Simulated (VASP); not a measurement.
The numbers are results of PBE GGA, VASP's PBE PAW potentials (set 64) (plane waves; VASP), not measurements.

Input for VASP

INCAR:
```
# general
SYSTEM   =  Ag atom
PREC     =  Normal
ENCUT    =  520   # plane-wave cut-off (eV)
LREAL    =  .False.
LASPH    =  .True.   # aspherical one-centre terms
ISYM     =  0

# electronic loop
EDIFF    =  1E-6   # SCF stop (eV)
NELM     =  200
ALGO     =  All   # all-band CG
LMAXMIX  =  4   # l cut-off of mixed one-centre charges

# smearing
ISMEAR   =  0
SIGMA    =  0.01   # width (eV)

# functional
GGA      =  PE

# spin
ISPIN    =  2
MAGMOM   =  1
NUPDOWN  =  1

# output
LWAVE    =  .False.
LCHARG   =  .False.
LORBIT   =  10
```

File POSCAR:
```
Ag atom
1
   12.0000000000     0.0000000000     0.0000000000
    0.0000000000    12.5000000000     0.0000000000
    0.0000000000     0.0000000000    13.0000000000
Ag
1
Direct
  0.0000000000   0.0000000000   0.0000000000
```

### KPOINTS
```
K-points
0
G
  1 1 1
0 0 0
```

POTCAR, in this order: Ag (PBE.64 set). Program: vasp_gam. Read from the step before: WAVECAR.

What VASP printed:

OSZICAR:
```
       N       E                     dE             d eps       ncg     rms           ort
SDA:   1    -0.199076547088E+00   -0.19908E+00    0.00000E+00    10   0.904E-08   0.000E+00
SDA:   2    -0.199076553319E+00   -0.62316E-08   -0.62906E-08    10   0.427E-08  -0.448E-08
   1 F= -.19907655E+00 E0= -.19907655E+00  d E =-.770799E-14  mag=     1.0000
```

### OUTCAR
```
------------------------ aborting loop because EDIFF is reached ----------------------------------------
  FORCE on cell =-STRESS in cart. coord.  units (eV):
  Direction    XX          YY          ZZ          XY          YZ          ZX
  --------------------------------------------------------------------------------------
  Total       -0.0119478     -0.0079804     -0.0099479     -0.0000000     -0.0000000      0.0000000
  in kB       -0.0098167     -0.0065569     -0.0081735     -0.0000000     -0.0000000      0.0000000
  external PRESSURE =      -0.0081824 kB  Pullay stress =       0.0000000 kB
  volume of cell :     1950.00
      direct lattice vectors                 reciprocal lattice vectors
    12.000000000  0.000000000  0.000000000     0.083333333  0.000000000  0.000000000
     0.000000000 12.500000000  0.000000000     0.000000000  0.080000000  0.000000000
     0.000000000  0.000000000 13.000000000     0.000000000  0.000000000  0.076923077
 POSITION                                       TOTAL-FORCE (eV/Angst)
 -----------------------------------------------------------------------------------
      0.00000      0.00000      0.00000         0.000000      0.000000      0.000000
 -----------------------------------------------------------------------------------
    total drift:                                0.000000      0.000000      0.000000
  FREE ENERGIE OF THE ION-ELECTRON SYSTEM (eV)
  ---------------------------------------------------
  free  energy   TOTEN  =        -0.1990765533 eV

  energy  without entropy=       -0.1990765533  energy(sigma->0) =       -0.19907655

 total charge

# of ion       s       p       d       tot
------------------------------------------
    1        0.367   0.000   9.339   9.706

 magnetization (x)

# of ion       s       p       d       tot
------------------------------------------
    1        0.367   0.000  -0.023   0.344
```
(Selected blocks of OUTCAR.)

The atom is in its ground configuration, a full 4d shell and one unpaired 5s electron.

The cell is a free atom in a box.
